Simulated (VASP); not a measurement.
# B2AsN (R3m) in VASP: notebook

B2AsN is run at these levels: LDA, PBEsol; tasks: single point.

All numbers are computed with VASP 6.6.1; they aren't measurements. Logs are shortened: lines on timing, memory, paths and dates and some standing lists are left out, and cuts for length are marked.

### 1 The cell of the first run

It takes space group R3m (No. 160, trigonal). The conventional cell has a = 3.020 Å, b = 3.020 Å, c = 14.854 Å, α = 90.00°, β = 90.00°, γ = 120.00°. N (site symmetry 3m) has 4 B at 1.57 to 1.81 Å within 2.1 Å. Within 2.6 Å of As (site symmetry 3m) lie 4 B at 1.94 to 2.05 Å. B (site symmetry 3m) has 3 N at 1.81 Å and 1 As at 2.05 Å within 2.4 Å. B (site symmetry 3m) has 1 N at 1.57 Å and 3 As at 1.94 Å within 2.1 Å.

### 2 Single point, LDA

Contents of INCAR:

```
ALGO = Normal
EDIFF = 1E-6
ENCUT = 600
GGA_COMPAT = False
ISIF = 2
ISMEAR = -1
LASPH = True
LCHARG = False
LREAL = False
LWAVE = False
NBANDS = 16
NELM = 120
PREC = Accurate
SIGMA = 0.02
```

Contents of KPOINTS:

```
k-points
0
Gamma
  4 4 4
```

Contents of POSCAR:

```
B2AsN
1.0
    1.5099626808      0.8717773602      4.9512440205
   -1.5099626808      0.8717773602      4.9512440205
    0.0000000000     -1.7435547205      4.9512440205
N As B
1 1 2
Direct
    0.0040305252      0.0040305252      0.0040305252
    0.4993684671      0.4993684671      0.4993684671
    0.6371597768      0.6371597768      0.6371597768
    0.1094412309      0.1094412309      0.1094412309
```

Potentials or basis: VASP PAW LDA potentials, release 64 (N, As, B).

Command:

```bash
$ cat potpaw_LDA.64/N/POTCAR potpaw_LDA.64/As/POTCAR potpaw_LDA.64/B/POTCAR > POTCAR
$ mpirun -np 1 vasp_std > vasp.out
```

OUTCAR:

```text
EDIFF = 1E-6
   ENCUT = 600
   ISIF = 2
   ISMEAR = -1
   LASPH = True
   LREAL = False
   NELM = 120
   PREC = Accurate

 ion  position               nearest neighbor table
   1  0.004  0.004  0.004-   4 1.57   3 1.81   3 1.81   3 1.81
   2  0.499  0.499  0.499-   4 1.94   4 1.94   4 1.94   3 2.05
   3  0.637  0.637  0.637-   1 1.81   1 1.81   1 1.81   2 2.05
   4  0.109  0.109  0.109-   1 1.57   2 1.94   2 1.94   2 1.94

  LATTYP: Found a trigonal (rhomboedric) cell.
 ALAT       =     5.2492666548
 COS(alpha) =     0.8345125159

  Lattice vectors:

 A1 = (   1.5099626808,   0.8717773602,   4.9512440205)
 A2 = (  -1.5099626808,   0.8717773602,   4.9512440205)
 A3 = (   0.0000000000,  -1.7435547205,   4.9512440205)

Analysis of symmetry for initial positions (statically):
=====================================================================
 Subroutine PRICEL returns:
 Original cell was already a primitive cell.

 Routine SETGRP: Setting up the symmetry group for a
 trigonal (rhombohedral) supercell.

 Subroutine GETGRP returns: Found  6 space group operations
 (whereof  6 operations were pure point group operations)
 out of a pool of 12 trial point group operations.

The static configuration has the point symmetry C_3v.

Analysis of symmetry for dynamics (positions and initial velocities):
=====================================================================
 Subroutine PRICEL returns:
 Original cell was already a primitive cell.

 Routine SETGRP: Setting up the symmetry group for a
 trigonal (rhombohedral) supercell.

 Subroutine GETGRP returns: Found  6 space group operations
 (whereof  6 operations were pure point group operations)
 out of a pool of 12 trial point group operations.

The dynamic configuration has the point symmetry C_3v.

 Subroutine INISYM returns: Found  6 space group operations
 (whereof  6 operations are pure point group operations),
 and found     1 'primitive' translations

----------------------------------------------------------------------------------------

                                     Primitive cell

  volume of cell :      39.1055

  direct lattice vectors                    reciprocal lattice vectors
     1.509962681  0.871777360  4.951244020     0.331134012  0.191180311  0.067323148
    -1.509962681  0.871777360  4.951244020    -0.331134012  0.191180311  0.067323148
     0.000000000 -1.743554720  4.951244020     0.000000000 -0.382360622  0.067323148

  length of vectors
     5.249266655  5.249266655  5.249266655     0.388242258  0.388242258  0.388242258

  position of ions in fractional coordinates (direct lattice)
     0.004030525  0.004030525  0.004030525
     0.499368467  0.499368467  0.499368467
     0.637159777  0.637159777  0.637159777
     0.109441231  0.109441231  0.109441231

  ion indices of the primitive-cell ions
   primitive index   ion index
                 1           1
                 2           2
                 3           3
                 4           4

----------------------------------------------------------------------------------------

 KPOINTS: k-points

Automatic generation of k-mesh.
 Grid dimensions read from file:
 generate k-points for:    4    4    4

 Generating k-lattice:

  Cartesian coordinates                     Fractional coordinates (reciprocal lattice)
     0.082783503  0.047795078  0.016830787     0.250000000 -0.000000000  0.000000000
    -0.082783503  0.047795078  0.016830787    -0.000000000  0.250000000  0.000000000
     0.000000000 -0.095590155  0.016830787     0.000000000  0.000000000  0.250000000

  Length of vectors
     0.097060565  0.097060565  0.097060565

  Shift w.r.t. Gamma in fractional coordinates (k-lattice)
     0.000000000  0.000000000  0.000000000

 Subroutine IBZKPT returns following result:
 ===========================================

 Found     13 irreducible k-points:

 Following reciprocal coordinates:
            Coordinates               Weight
  0.000000  0.000000  0.000000      1.000000
  0.250000 -0.000000 -0.000000      6.000000
  0.500000 -0.000000 -0.000000      3.000000
  0.250000  0.250000 -0.000000      6.000000
  0.500000  0.250000 -0.000000     12.000000
 -0.250000  0.250000  0.000000      6.000000
  0.500000  0.500000 -0.000000      3.000000
  0.250000  0.250000  0.250000      2.000000
  0.500000  0.250000  0.250000      6.000000
 -0.250000  0.250000  0.250000      6.000000
  0.500000  0.500000  0.250000      6.000000
 -0.250000  0.500000  0.250000      6.000000
  0.500000  0.500000  0.500000      1.000000
   k-points           NKPTS =     13   k-points in BZ     NKDIM =     13   number of bands    NBANDS=     16
   number of dos      NEDOS =    301   number of ions     NIONS =      4
   total plane-waves  NPLWV =  74088
   dimension x,y,z NGX =    42 NGY =   42 NGZ =   42
   dimension x,y,z NGXF=    84 NGYF=   84 NGZF=   84
   ions per type =               1   1   2
   NGX,Y,Z   is equivalent  to a cutoff of  13.30, 13.30, 13.30 a.u.
   NGXF,Y,Z  is equivalent  to a cutoff of  26.60, 26.60, 26.60 a.u.
 SYSTEM =  unknown system
   PREC   = accura    normal or accurate (medium, high low for compatibility)
   ISTART =      0    job   : 0-new  1-cont  2-samecut
   ICHARG =      2    charge: 1-file 2-atom 10-const
   ISPIN  =      1    spin polarized calculation?
   LNONCOLLINEAR =      F non collinear calculations
   LSORBIT =      F    spin-orbit coupling
   LASPH  =      T    aspherical Exc in radial PAW
   ENCUT  =  600.0 eV  44.10 Ry    6.64 a.u.  10.48 10.48 10.48*2*pi/ulx,y,z
   NELM   =    120;   NELMIN=  2; NELMDL= -5     # of ELM steps
   EDIFF  = 0.1E-05   stopping-criterion for ELM
   LREAL  =      F    real-space projection
   EDIFFG = 0.1E-04   stopping-criterion for IOM
   NSW    =      0    number of steps for IOM
   IBRION =     -1    ionic relax: 0-MD 1-quasi-New 2-CG
   NFREE  =      0    steps in history (QN), initial steepest desc. (CG)
   ISIF   =      2    stress and relaxation
   ISYM   =      2    0-nonsym 1-usesym 2-fastsym
   POTIM  = 0.5000    time-step for ionic-motion
   TEBEG  =    0.0;   TEEND  =   0.0 temperature during run
   PSTRESS=    0.0 pullay stress
   NELECT =      16.0000    total number of electrons
   NUPDOWN=      -1.0000    fix difference up-down
   EMIN   =  10.00;   EMAX   =-10.00  energy-range for DOS
   EFERMI =   0.00;   METHOD = LEGACY
   ISMEAR =    -1;   SIGMA  =   0.02  broadening in eV -4-tet -1-fermi 0-gaus
   EFERMI_NEDOS =   21; number of points for ismear=-14 and -15
   IALGO  =     38    algorithm
   IMIX   =      4    mixing-type and parameters
     AMIX     =   0.40;   BMIX     =  1.00
     AMIX_MAG =   1.60;   BMIX_MAG =  1.00
  volume/ion in A,a.u.               =       9.78        65.97
  Fermi-wavevector in a.u.,A,eV,Ry     =   1.215353  2.296684 20.096926  1.477082
  Thomas-Fermi vector in A             =   2.350743
   LORBIT       =      0    0 simple, 1 ext, 2 COOP (PROOUT), +10 PAW based schemes
   GGA     = CA    functional components
   LHFCALC =     F    Hartree Fock is set to
   AEXX    =    0.0000 exact exchange contribution
   IVDW    =     0    specifies the selected vdW correction
   LEPSILON=     F    determine dielectric tensor
   LRPA    =     F    only Hartree local field effects (RPA)
 non-spin polarized calculation
  energy-cutoff  :      600.00
  volume of cell :       39.11
 maximum number of plane-waves:      1312
 NGX is ok and might be reduce to    42
   NGX = 21   NGY = 21   NGZ = 21

 number of electron      15.9999999 magnetization

 Free energy of the ion-electron system (eV)
  ---------------------------------------------------
  ext. energy  EPLUGINS =         0.00000000
  ---------------------------------------------------
  free energy    TOTEN  =       -29.01593955 eV

  energy without entropy =      -29.01465494  energy(sigma->0) =      -29.01529724

 E-fermi :   8.1722     XC(G=0): -11.5783

 val. band max:        8.1590821157   @ k =   0.5000   0.5000  -0.0000
 cond. band min:       8.2605924992   @ k =   0.0000   0.0000   0.0000
 fundamental gap:      0.1015103835
 Fermi energy:         8.1722354417

 k-point     1 :       0.0000    0.0000    0.0000
  band No.  band energies     occupation
      1     -11.1244      2.00000
      2      -7.2966      2.00000
      3      -2.9842      2.00000
      4       3.2919      2.00000
      5       3.2919      2.00000
      6       5.4477      2.00000
[... 8 lines left out ...]
     15      15.2176      0.00000
     16      17.9471      0.00000

 k-point     2 :       0.2500   -0.0000   -0.0000
  band No.  band energies     occupation
      1     -10.2718      2.00000
      2      -6.4819      2.00000
      3      -1.9407      2.00000
      4       0.3477      2.00000
      5       2.4492      2.00000
      6       3.2705      2.00000
[... 8 lines left out ...]
     15      16.1047      0.00000
     16      18.2961      0.00000

 k-point     3 :       0.5000   -0.0000   -0.0000
  band No.  band energies     occupation
      1      -9.0131      2.00000
      2      -5.2952      2.00000
      3      -1.7653      2.00000
      4      -0.9301      2.00000
      5       0.7820      2.00000
      6       1.8001      2.00000
[... 8 lines left out ...]
     15      16.8111      0.00000
     16      17.8865      0.00000

 k-point     4 :       0.2500    0.2500   -0.0000
  band No.  band energies     occupation
      1     -10.2271      2.00000
      2      -6.6551      2.00000
      3      -1.7066      2.00000
      4       0.4841      2.00000
      5       2.3126      2.00000
      6       2.7209      2.00000
[... 8 lines left out ...]
     15      16.5427      0.00000
     16      18.9820      0.00000
[... 115 lines left out ...]
 k-point    11 :       0.5000    0.5000    0.2500
  band No.  band energies     occupation
      1     -10.0178      2.00000
      2      -7.3269      2.00000
      3      -0.6152      2.00000
      4       0.7241      2.00000
      5       2.3178      2.00000
      6       2.8156      2.00000
[... 8 lines left out ...]
     15      16.6353      0.00000
     16      18.1529      0.00000

 k-point    12 :      -0.2500    0.5000    0.2500
  band No.  band energies     occupation
      1      -9.0138      2.00000
      2      -5.2761      2.00000
      3      -1.9615      2.00000
      4      -0.9961      2.00000
      5       1.0581      2.00000
      6       1.7721      2.00000
[... 8 lines left out ...]
     15      16.6928      0.00000
     16      17.8651      0.00000

 k-point    13 :       0.5000    0.5000    0.5000
  band No.  band energies     occupation
      1     -10.7170      2.00000
      2      -8.5668      2.00000
      3       0.2546      2.00000
      4       1.7045      2.00000
      5       3.3544      2.00000
      6       3.3544      2.00000
[... 8 lines left out ...]
     15      15.2815      0.00000
     16      19.2718      0.00000

------------------------ aborting loop because EDIFF is reached ----------------------------------------

  FORCE on cell =-STRESS in cart. coord.  units (eV):
  Direction    XX          YY          ZZ          XY          YZ          ZX
  --------------------------------------------------------------------------------------
  -------------------------------------------------------------------------------------
  Total       -1.2325527     -1.2325527     -1.4101231      0.0000000      0.0000000     -0.0000000
  in kB      -50.4985265    -50.4985265    -57.7737041      0.0000000      0.0000000     -0.0000000
  external PRESSURE =     -52.9235857 kB  Pullay stress =       0.0000000 kB

 VOLUME and BASIS-vectors are now :
 -----------------------------------------------------------------------------
  energy-cutoff  :      600.00
  volume of cell :       39.11
      direct lattice vectors                 reciprocal lattice vectors
     1.509962681  0.871777360  4.951244020     0.331134012  0.191180311  0.067323148
    -1.509962681  0.871777360  4.951244020    -0.331134012  0.191180311  0.067323148
     0.000000000 -1.743554720  4.951244020     0.000000000 -0.382360622  0.067323148

 POSITION                                       TOTAL-FORCE (eV/Angst)
 -----------------------------------------------------------------------------------
      0.00000     -0.00000      0.05987         0.000000     -0.000000      0.080116
      0.00000     -0.00000      7.41749         0.000000     -0.000000      0.277503
      0.00000     -0.00000      9.46420         0.000000     -0.000000      0.253285
      0.00000     -0.00000      1.62561         0.000000      0.000000     -0.610904
 -----------------------------------------------------------------------------------
    total drift:                               -0.000000      0.000000      0.000018

  FREE ENERGIE OF THE ION-ELECTRON SYSTEM (eV)
  ---------------------------------------------------
  free  energy   TOTEN  =       -29.0159395520 eV

  energy  without entropy=      -29.0146549354  energy(sigma->0) =      -29.01529724
```

It took 23 s on 1 thread of Intel Xeon (Emerald Rapids), shared host; peak memory 0.21 GiB.

What came out:

| Property | Result |
| --- | --- |
| Free energy | -29.0159 eV |
| Pressure | -5.3 GPa |
| Largest force | 0.611 eV/Å |
| Band gap on the k mesh | zero (bands 8 and 9 overlap by 0.10 eV) |

Forces in eV/Å, atoms in the order of the input:
```
N    0.000  0.000  0.080
As   0.000  0.000  0.278
B    0.000  0.000  0.253
B    0.000  0.000 -0.611
```

Stress tensor (GPa, compression positive):
```
-5.05  0.00  0.00
 0.00 -5.05  0.00
 0.00  0.00 -5.78
```

Levels at points of the mesh, in eV from the Fermi level:
| k point | band 6 | band 7 | band 8 | band 9 | band 10 | band 11 |
| --- | --- | --- | --- | --- | --- | --- |
| (0.00, 0.00, 0.00) | -2.72 | 0.09 | 0.09 | 0.33 | 3.05 | 3.05 |
| (0.50, 0.00, 0.00) | -6.37 | -6.22 | -3.30 | 1.33 | 3.08 | 3.94 |
| (0.50, 0.50, 0.00) | -6.52 | -3.54 | -2.53 | -0.01 | 1.70 | 3.37 |
| (0.50, 0.50, 0.50) | -4.82 | -0.49 | -0.49 | 0.98 | 3.74 | 3.92 |

Caveat: the k points lie up to 0.61 Å⁻¹ apart; semilocal functionals underestimate gaps, and a narrow one can read as zero.

### 3 Single point, PBEsol

Contents of INCAR:

```
PREC     = Accurate       # precision mode
ENCUT    = 600            # plane-wave cutoff, eV
EDIFF    = 1E-6           # SCF threshold, eV
ISMEAR   = -1             # smearing method
SIGMA    = 0.02           # smearing width, eV
LREAL    = F              # projectors in reciprocal space
LASPH    = T              # aspherical terms in the spheres
NELM     = 120            # most SCF steps
ALGO     = Normal         # electronic algorithm
ISIF     = 2              # what is computed and relaxed
LWAVE    = F              # write WAVECAR
LCHARG   = F              # write CHGCAR
GGA      = PS             # functional
NBANDS   = 16             # bands
GGA_COMPAT= F
```

Contents of KPOINTS:

```
regular mesh
0
Gamma
  6 6 6
```

POSCAR is that of step 2.

Potentials or basis: VASP PAW PBE potentials, release 64 (N, As, B).

Command:

```bash
$ cat potpaw_PBE.64/N/POTCAR potpaw_PBE.64/As/POTCAR potpaw_PBE.64/B/POTCAR > POTCAR
$ mpirun -np 1 vasp_std > vasp.out
```

Wall time 90 s (1 thread of Intel Xeon (Emerald Rapids), shared host); peak memory 0.26 GiB.

Results (log left out):

- Free energy: -27.4407 eV
- Pressure: -1.0 GPa
- Largest force: 0.469 eV/Å
- Band gap on the k mesh: zero (bands 8 and 9 overlap by 0.24 eV)

Forces on the atoms (eV/Å):
```
N    0.000  0.000 -0.086
As   0.000  0.000  0.290
B    0.000  0.000  0.266
B    0.000  0.000 -0.469
```

Stress tensor (GPa, compression positive):
```
-1.45  0.00  0.00
 0.00 -1.45  0.00
 0.00  0.00  0.04
```

Levels at points of the mesh, in eV from the Fermi level:
```tsv
k point	band 5	band 6	band 7	band 8	band 9	band 10	band 11	band 12
(0.00, 0.00, 0.00)	-4.95	-2.75	0.15	0.15	0.16	3.06	3.06	3.48
(0.50, 0.00, 0.00)	-7.45	-6.44	-6.27	-3.26	1.27	3.06	3.91	6.30
(0.50, 0.50, 0.00)	-6.69	-6.55	-3.56	-2.50	-0.10	1.65	3.35	4.44
(0.50, 0.50, 0.50)	-4.89	-4.89	-0.44	-0.44	0.87	3.70	3.94	3.94
```

Caveat: the k points lie up to 0.41 Å⁻¹ apart; semilocal functionals underestimate gaps, and a narrow one can read as zero; the PAW data sets were made with another functional, which shifts forces and pressure a little.

The gap in the log of VASP goes by the Fermi energy; the results here count the filled bands.